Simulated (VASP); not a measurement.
```yaml
crystal:
  lattice:
    - [2.06500, -3.57668, 0.00000]
    - [2.06500, 3.57668, 0.00000]
    - [0.00000, 0.00000, 5.79000]
  atoms:
    - { symbol: Mn, position: [0.00000, 0.00000, 0.50000], spin: 3.6 }
    - { symbol: Mn, position: [0.00000, 0.00000, 0.00000], spin: 3.6 }
    - { symbol: Sb, position: [0.33333, 0.66667, 0.25000] }
    - { symbol: Sb, position: [0.66667, 0.33333, 0.75000] }
```

Method: PBE GGA + U (Dudarev), VASP's PBE PAW potentials (set 64) (plane waves; VASP). Numerical set-up: 400 eV cut-off, 8×8×5 Γ-centred mesh, first-order Methfessel-Paxton smearing of 0.10 eV, potentials Mn_pv Sb, U − J: Mn 8.00 eV.

The moments were started parallel, and other spin orders were not tried in this run.

Give the stress tensor in GPa (positive for a compressed cell).

```
12.83   0.00   0.00
 0.00  12.83   0.00
 0.00   0.00  15.49
```
The pressure is its mean diagonal, 13.71 GPa.

The compound is MnSb in the NiAs type structure. The cell was not relaxed at this level. The run is one of a series of settings (LDAU = .TRUE., LDAUJ = 0 0, LDAUL = 2 -1, LDAUTYPE = 2, LDAUU = 8.0 0 against the base run), some of them coarse on purpose.
